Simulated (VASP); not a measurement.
These are PBE GGA, VASP's PBE PAW potentials (set 64) (plane waves; VASP 6.6.1) values and carry that method's errors.

VASP input:

### INCAR
```
# general
SYSTEM  = Hf(001) slab
PREC    = Normal
ENCUT   = 400
LREAL   = .False.
LASPH   = .True.

# electronic loop
EDIFF   = 1E-5
NELM    = 100
NELMIN  = 4
ALGO    = Normal
LMAXMIX = 6

# smearing
ISMEAR  = 1
SIGMA   = 0.1

# functional
GGA     = PE

# ions
IBRION  = 2
NSW     = 50
ISIF    = 2
EDIFFG  = -0.03

# output
LWAVE   = .True.
LCHARG  = .False.

# other
LDIPOL  = .True.
IDIPOL  = 3
DIPOL   = 0.5 0.5 0.5
```

### KPOINTS
```
Regular mesh
0
gamma
  10 10 1
```

POSCAR:
```
Hf(001) slab
1
    3.2008951916     0.0000000000     0.0000000000
   -1.6004475958     2.7720565126     0.0000000000
    0.0000000000     0.0000000000    25.1419079052
Hf
4
Direct
  0.6666670000   0.3333330000   0.4497010000
  0.3333330000   0.6666670000   0.3491040000
  0.6666670000   0.3333330000   0.6508960000
  0.3333330000   0.6666670000   0.5502990000
```

POTCAR, in this order: Hf_pv (PBE.64 set). Program: vasp_std.

Unless said otherwise, spin-orbit coupling is left out, though it shifts the bands of the heavy elements here.

Problem. Estimate the energy per atom (σ→0), band gap (on the k-mesh).

Solution. 
* **energy per atom (σ→0)**: -9.453 eV/atom
* **band gap (on the k-mesh)**: none (metal, semimetal or under 0.01 eV)

File OSZICAR:
```
...
   9 F= -.37809244E+02 E0= -.37810430E+02  d E =-.517859E-02
       N       E                     dE             d eps       ncg     rms          rms(c)
DAV:   1    -0.378083521503E+02    0.89309E-03   -0.32293E-01   672   0.375E+00    0.465E-01
DAV:   2    -0.378094513840E+02   -0.10992E-02   -0.14931E-02   824   0.725E-01    0.234E-01
DAV:   3    -0.378097701213E+02   -0.31874E-03   -0.13332E-02   944   0.385E-01    0.469E-01
DAV:   4    -0.378092519739E+02    0.51815E-03   -0.25102E-03   880   0.193E-01    0.190E-01
DAV:   5    -0.378092575432E+02   -0.55692E-05   -0.85923E-05   864   0.524E-02
  10 F= -.37809258E+02 E0= -.37810421E+02  d E =-.138935E-04
```

The cell is a thin slab with vacuum, built from Hf (hcp): (001) face.
